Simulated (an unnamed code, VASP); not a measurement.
# MoS2 (armchair MoS2 ribbon N=6 bare edges): VASP beside the unnamed code

Aim: how closely do two programs agree when they are given the same cell, functional and k mesh? The cell is taken from a series of runs on this material, whose earlier steps may have relaxed, scaled, displaced or heated it; both programs get it as it stands.

Main program and level: unnamed code; plane waves, with VASP 6.6.1 beside it; PBE.

### 1. The starting structure

The cell holds 18 atoms: 6 Mo and 12 S. Its edges and angles: a = 14.950 Å, b = 10.120 Å, c = 5.446 Å, α = 90.0°, β = 90.0°, γ = 90.0°. Vacuum lies along a and b. The structure's axis is c.

### 2. VASP: single point, PBE

A single point takes one fixed geometry, so differences don't come from the geometry; what else differs is listed under the comparison.

Lines of VASP's logs that name or quote its potential files are left out.

Contents of INCAR:

```
SYSTEM = MoS2
PREC = Accurate
ENCUT = 400
EDIFF = 1E-06
NELM = 120
ISMEAR = -1
SIGMA = 0.05
LREAL = .FALSE.
ALGO = Normal
GGA = PE
NBANDS = 96
LASPH = .TRUE.
LORBIT = 11
LWAVE = .FALSE.
LCHARG = .FALSE.
ISIF = 2
GGA_COMPAT = .FALSE.
EFERMI = MIDGAP
KPAR = 4
```

Contents of POSCAR:

```
MoS2
1.0
   14.9500000000      0.0000000000      0.0000000000
    0.0000000000     10.1200000000      0.0000000000
    0.0000000000      0.0000000000      5.4455981265
Mo S
6 12
Direct
    0.2456796980      0.5000000000      0.0195684300
    0.4464871620      0.5000000000      0.9944807290
    0.6656778970      0.5000000000      0.0088870050
    0.3343221030      0.5000000000      0.5088870050
    0.5535128380      0.5000000000      0.4944807290
    0.7543203020      0.5000000000      0.5195684300
    0.2275607470      0.6535326470      0.3245257470
    0.2275607470      0.3464673530      0.3245257470
    0.4437347390      0.6518336640      0.3347714230
    0.4437347390      0.3481663360      0.3347714230
    0.6584517440      0.6584789720      0.3292347470
    0.6584517440      0.3415210280      0.3292347470
    0.3415482560      0.6584789720      0.8292347470
    0.3415482560      0.3415210280      0.8292347470
    0.5562652610      0.6518336640      0.8347714230
    0.5562652610      0.3481663360      0.8347714230
    0.7724392530      0.6535326470      0.8245257470
    0.7724392530      0.3464673530      0.8245257470
```

Contents of KPOINTS:

```
Automatic mesh
0
Gamma
1 1 15
0 0 0
```

Potentials, in the order of the species: Mo_sv and S (PBE family, release 64).

Run with:

```console
mpirun -np 4 vasp_std
```

Numbers of over 12 decimals in the logs are rounded to 6 here.

Log:

```text
[banner, memory and clock lines left out]
running    4 mpi-ranks, on    1 nodes
 distrk:  each k-point on    1 cores,    4 groups
 distr:  one band on    1 cores,    1 groups

 POSCAR found type information on POSCAR MoS
 POSCAR found :  2 types and      18 ions
|                                                                             |
|               ----> ADVICE to this user running VASP <----                  |
|                                                                             |
|     You have a (more or less) 'large supercell' and for larger cells it     |
|     might be more efficient to use real-space projection operators.         |
|     Therefore, try LREAL= Auto in the INCAR file.                           |
|     Mind: For very accurate calculation, you might also keep the            |
|     reciprocal projection scheme (i.e. LREAL=.FALSE.).                      |
|                                                                             |

 LDA part: xc-table for (Slater+PW92), standard interpolation
 POSCAR, INCAR and KPOINTS ok, starting setup
 FFT: planning ... GRIDC
 FFT: planning ... GRID_SOFT
 FFT: planning ... GRID
 WAVECAR not read
 entering main loop
       N       E                     dE             d eps       ncg     rms          rms(c)
DAV:   1     0.111610933872E+04    0.11161E+04   -0.72480E+04  1952   0.111E+03
DAV:   2    -0.317486785359E+02   -0.11479E+04   -0.11161E+04  1984   0.284E+02
DAV:   3    -0.131123915681E+03   -0.99375E+02   -0.97454E+02  1776   0.765E+01
DAV:   4    -0.135049768142E+03   -0.39259E+01   -0.38852E+01  2040   0.141E+01
DAV:   5    -0.135152617348E+03   -0.10285E+00   -0.10255E+00  2064   0.231E+00    0.550E+01
DAV:   6    -0.128125186143E+03    0.70274E+01   -0.72576E+01  1704   0.275E+01    0.264E+01
DAV:   7    -0.131191789206E+03   -0.30666E+01   -0.90448E+01  1640   0.288E+01    0.203E+01
DAV:   8    -0.124961891686E+03    0.62299E+01   -0.16213E+01  1888   0.142E+01    0.114E+01
DAV:   9    -0.123367998977E+03    0.15939E+01   -0.45146E+00  1896   0.773E+00    0.504E+00
DAV:  10    -0.123260221688E+03    0.10778E+00   -0.96247E-01  1888   0.320E+00    0.271E+00
DAV:  11    -0.123251112440E+03    0.91092E-02   -0.81378E-02  1856   0.972E-01    0.157E+00
DAV:  12    -0.123245068308E+03    0.60441E-02   -0.41078E-02  1768   0.569E-01    0.433E-01
DAV:  13    -0.123245102267E+03   -0.33959E-04   -0.50599E-03  1904   0.208E-01    0.289E-01
DAV:  14    -0.123245233592E+03   -0.13132E-03   -0.17667E-03  1920   0.146E-01    0.148E-01
[...]
DAV:  18    -0.123246497452E+03   -0.23671E-03   -0.92630E-05  1888   0.248E-02    0.337E-02
DAV:  19    -0.123246570804E+03   -0.73351E-04   -0.21299E-05  1928   0.157E-02    0.186E-02
DAV:  20    -0.123246623808E+03   -0.53005E-04   -0.12178E-05  1808   0.995E-03    0.469E-03
DAV:  21    -0.123246662141E+03   -0.38333E-04   -0.32511E-06  1432   0.462E-03    0.520E-03
DAV:  22    -0.123246695511E+03   -0.33370E-04   -0.31995E-06  1336   0.420E-03    0.364E-03
DAV:  23    -0.123246703191E+03   -0.76803E-05   -0.90821E-07  1272   0.177E-03    0.215E-03
DAV:  24    -0.123246704812E+03   -0.16210E-05   -0.42151E-07  1104   0.128E-03    0.884E-04
DAV:  25    -0.123246704863E+03   -0.50417E-07   -0.10937E-07  1032   0.653E-04
   1 F= -.12324670E+03 E0= -.12324356E+03  d E =-.629110E-02
```

Parts of OUTCAR (step 2):

```text
ion  position               nearest neighbor table
   1  0.246  0.500  0.020-   7 2.29   8 2.29  13 2.39  14 2.39   4 2.98   2 3.01   4 3.08
   2  0.446  0.500  0.994-   9 2.41  10 2.41  15 2.41  16 2.41  13 2.42  14 2.42   1 3.01   4 3.13
                             5 3.16   5 3.16   4 3.26   3 3.28
   3  0.666  0.500  0.009-  11 2.37  12 2.37  15 2.44  16 2.44  17 2.44  18 2.44   6 2.98   6 3.08
                             5 3.13   5 3.26   2 3.28
   4  0.334  0.500  0.509-  13 2.37  14 2.37   9 2.44  10 2.44   7 2.44   8 2.44   1 2.98   1 3.08
                             2 3.13   2 3.26   5 3.28
   5  0.554  0.500  0.494-  15 2.41  16 2.41   9 2.41  10 2.41  11 2.42  12 2.42   6 3.01   3 3.13
                             2 3.16   2 3.16   3 3.26   4 3.28
   6  0.754  0.500  0.520-  17 2.29  18 2.29  11 2.39  12 2.39   3 2.98   5 3.01   3 3.08
   7  0.228  0.654  0.325-   1 2.29   4 2.44
   8  0.228  0.346  0.325-   1 2.29   4 2.44
   9  0.444  0.652  0.335-   2 2.41   5 2.41   4 2.44
  10  0.444  0.348  0.335-   2 2.41   5 2.41   4 2.44
  11  0.658  0.658  0.329-   3 2.37   6 2.39   5 2.42
  12  0.658  0.342  0.329-   3 2.37   6 2.39   5 2.42
  13  0.342  0.658  0.829-   4 2.37   1 2.39   2 2.42
  14  0.342  0.342  0.829-   4 2.37   1 2.39   2 2.42
  15  0.556  0.652  0.835-   5 2.41   2 2.41   3 2.44
  16  0.556  0.348  0.835-   5 2.41   2 2.41   3 2.44
  17  0.772  0.654  0.825-   6 2.29   3 2.44
  18  0.772  0.346  0.825-   6 2.29   3 2.44

  LATTYP: Found a simple orthorhombic cell.
 ALAT       =     5.4455981265
 B/A-ratio  =     1.8583817177
 C/A-ratio  =     2.7453366284

 Subroutine GETGRP returns: Found  4 space group operations
 (whereof  2 operations were pure point group operations)

The static configuration has the point symmetry C_1h.
 The point group associated with its full space group is C_2v.

 Found      8 irreducible k-points:

   k-points           NKPTS =      8   k-points in BZ     NKDIM =      8   number of bands    NBANDS=     96

   dimension x,y,z NGX =    98 NGY =   70 NGZ =   36
   dimension x,y,z NGXF=   196 NGYF=  140 NGZF=   72

   ENCUT  =  400.0 eV  29.40 Ry    5.42 a.u.  24.38 16.50  8.88*2*pi/ulx,y,z

   NELECT =     156.0000    total number of electrons

 k-points in reciprocal lattice and weights: Automatic mesh
   0.00000000  0.00000000  0.00000000       0.067
   0.00000000  0.00000000  0.06666667       0.133
   0.00000000  0.00000000  0.13333333       0.133
   0.00000000  0.00000000  0.20000000       0.133
   0.00000000  0.00000000  0.26666667       0.133
   0.00000000  0.00000000  0.33333333       0.133
   0.00000000  0.00000000  0.40000000       0.133
   0.00000000  0.00000000  0.46666667       0.133

 average (electrostatic) potential at core
       1 -82.5733       2 -82.4448       3 -82.3258       4 -82.3258       5 -82.4448
       6 -82.5733       7 -91.4313       8 -91.4313       9 -92.0412      10 -92.0412
      11 -92.1519      12 -92.1519      13 -92.1519      14 -92.1519      15 -92.0412
      16 -92.0412      17 -91.4313      18 -91.4313

 E-fermi :  -0.2852

 k-point     1 :       0.0000    0.0000    0.0000
  band No.  band energies     occupation
    ...
     74      -1.0902      2.00000
     75      -0.8810      1.99999
     76      -0.7817      1.99990
     77      -0.6718      1.99912
     78      -0.4857      1.96435
     79      -0.0174      0.00939
     80       0.0062      0.00587
     81       0.0438      0.00277
     82       0.1007      0.00089
     83       0.9006      0.00000
    ...

 k-point     2 :       0.0000    0.0000    0.0667
  band No.  band energies     occupation
    ...
     74      -1.1095      2.00000
     75      -0.8816      1.99999
     76      -0.7754      1.99989
     77      -0.6815      1.99928
     78      -0.4956      1.97070
     79      -0.0009      0.00677
     80       0.0071      0.00576
     81       0.0613      0.00195
     82       0.1054      0.00081
     83       0.9174      0.00000
    ...

 k-point     3 :       0.0000    0.0000    0.1333
  band No.  band energies     occupation
    ...
     74      -1.1519      2.00000
     75      -0.8812      1.99999
     76      -0.7566      1.99984
     77      -0.7080      1.99958
     78      -0.5287      1.98478
     79      -0.0177      0.00946
     80       0.0775      0.00141
     81       0.1166      0.00065
     82       0.1170      0.00064
     83       0.9459      0.00000
    ...

  Total       -0.7624604     -0.6558989     -0.7005273      0.0000000      0.0000000      0.0000000
  in kB       -1.4827249     -1.2754992     -1.3622863      0.0000000      0.0000000      0.0000000
  external PRESSURE =      -1.3735035 kB  Pullay stress =       0.0000000 kB

  energy-cutoff  :      400.00
  volume of cell :      823.89
      direct lattice vectors                 reciprocal lattice vectors
    14.950000000  0.000000000  0.000000000     0.066889632  0.000000000  0.000000000
     0.000000000 10.120000000  0.000000000     0.000000000  0.098814229  0.000000000
     0.000000000  0.000000000  5.445598127     0.000000000  0.000000000  0.183634557

 POSITION                                       TOTAL-FORCE (eV/Angst)
 -----------------------------------------------------------------------------------
      3.67291      5.06000      0.10656        -0.018783      0.000000      0.014227
      6.67498      5.06000      5.41554         0.000939      0.000000      0.004020
      9.95188      5.06000      0.04840         0.011169      0.000000      0.002411
      4.99812      5.06000      2.77119        -0.011169      0.000000      0.002411
      8.27502      5.06000      2.69274        -0.000939      0.000000      0.004020
     11.27709      5.06000      2.82936         0.018783      0.000000      0.014227
      3.40203      6.61375      1.76724         0.007967     -0.011541     -0.006503
      3.40203      3.50625      1.76724         0.007967      0.011541     -0.006503
      6.63383      6.59656      1.82303         0.006252     -0.006252     -0.002443
      6.63383      3.52344      1.82303         0.006252      0.006252     -0.002443
      9.84385      6.66381      1.79288        -0.003848     -0.004708     -0.001382
      9.84385      3.45619      1.79288        -0.003848      0.004708     -0.001382
      5.10615      6.66381      4.51568         0.003848     -0.004708     -0.001382
      5.10615      3.45619      4.51568         0.003848      0.004708     -0.001382
      8.31617      6.59656      4.54583        -0.006252     -0.006252     -0.002443
      8.31617      3.52344      4.54583        -0.006252      0.006252     -0.002443
     11.54797      6.61375      4.49004        -0.007967     -0.011541     -0.006503
     11.54797      3.50625      4.49004        -0.007967      0.011541     -0.006503
 -----------------------------------------------------------------------------------
    total drift:                                0.000000     -0.000000     -0.000768

  FREE ENERGIE OF THE ION-ELECTRON SYSTEM (eV)
  ---------------------------------------------------
  free  energy   TOTEN  =      -123.2467048627 eV

  energy  without entropy=     -123.2404137615  energy(sigma->0) =     -123.24355931

 total charge
# of ion       s       p       d       tot
------------------------------------------
    1        2.292   6.166   3.934  12.392
    2        2.290   6.217   3.932  12.439
    3        2.291   6.213   3.912  12.416
    4        2.291   6.213   3.912  12.416
    5        2.290   6.217   3.932  12.439
    6        2.292   6.166   3.934  12.392
    7        1.359   2.333   0.000   3.693
    8        1.359   2.333   0.000   3.693
    9        1.365   2.332   0.000   3.697
   10        1.365   2.332   0.000   3.697
   11        1.365   2.337   0.000   3.702
   12        1.365   2.337   0.000   3.702
   13        1.365   2.337   0.000   3.702
   14        1.365   2.337   0.000   3.702
   15        1.365   2.332   0.000   3.697
   16        1.365   2.332   0.000   3.697
   17        1.359   2.333   0.000   3.693
   18        1.359   2.333   0.000   3.693
--------------------------------------------------
tot         30.102  65.203  23.555 118.860

[... 3 further parts left out ...]
```

(Continued in part 2 of 2.)

[Lines on the potential files, build, host, timing and source positions are cut from VASP's logs without a mark.]

[Logs are printed without paths, hosts, clocks, repeated set-up lines and the standing remarks that a program may print on its own settings, such as how far it seeks lower states.]

[Hosts, paths, dates, database ids (printed as entryN), source tags and the programs' standing remarks are cut or masked in the printed files.]

[VASP runs that did not converge can be left out without a line of their own.]
